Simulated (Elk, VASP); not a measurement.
The input files of a VASP run:

### INCAR
```
LNONCOLLINEAR  =  T
LORBIT  =  11   # lm-projected
GGA  =  PS   # PBEsol
SIGMA  =  0.136   # width (eV)
ENCUT  =  300
NELM  =  100
LMAXMIX  =  4   # l cut-off of mixed one-centre charges
PREC  =  Accurate
EDIFF  =  1E-6   # SCF stop (eV)
LCHARG  =  F
LASPH  =  T   # aspherical one-centre terms
GGA_COMPAT  =  F
LWAVE  =  F
ISIF  =  2
ISMEAR  =  -1
ALGO  =  Normal   # blocked Davidson
LREAL  =  F   # projection in real space or not
SYSTEM  =  Y2Ni2Sn
MAGMOM  =  15*0.0
LSORBIT  =  T
```

### POSCAR
```
Y2Ni2Sn
4.146420
 -0.5150804791   0.6747591899   1.0000000000
  0.5150804791  -0.6747591899   1.0000000000
  0.5150804791   0.6747591899  -1.0000000000
Y Ni Sn
2 2 1
direct
  0.7032200000   0.2032200000   0.5000000000
  0.2967800000   0.7967800000   0.5000000000
  0.7118000000   0.5000000000   0.2118000000
  0.2882000000   0.5000000000   0.7882000000
  0.0000000000   0.0000000000   0.0000000000
```

**KPOINTS**
```
Regular mesh
0
gamma
 5 5 5
```

POTCAR, in this order: Y_sv Ni Sn_d (PBE.64 set). Program: vasp_ncl.

Q: Translate it to Elk.

A: One input that does it (PBEsol, spin-orbit coupling in second variation, all-electron FP-LAPW, Elk's shipped species files, default APW+lo basis):
```
tasks
  0

xctype
  22

spinorb
  .true.

lmaxi
  3

nempty
  10

swidth
  0.00499791

maxscl
  100

avec
   -4.0359636734    5.2871418919    7.8355981977
    4.0359636734   -5.2871418919    7.8355981977
    4.0359636734    5.2871418919   -7.8355981977

sppath
  'species/'

atoms
  3
  'Y.in'
  2
  0.7032200000  0.2032200000  0.5000000000    0.0 0.0 0.0
  0.2967800000  0.7967800000  0.5000000000    0.0 0.0 0.0
  'Ni.in'
  2
  0.7118000000  0.5000000000  0.2118000000    0.0 0.0 0.0
  0.2882000000  0.5000000000  0.7882000000    0.0 0.0 0.0
  'Sn.in'
  1
  0.0000000000  0.0000000000  0.0000000000    0.0 0.0 0.0

ngridk
  5 5 5
```
Both are inputs of real runs that ended normally. What can't carry over is the choice of potentials or basis and its cut-off, and each code's defaults.

VASP also gives the stress here, which the Elk input doesn't ask for.

The structure comes from a computed database's Y2Ni2Sn entry (Immm); how it stands against other phases isn't given here. The cell was not relaxed at this level, and it may have been scaled.
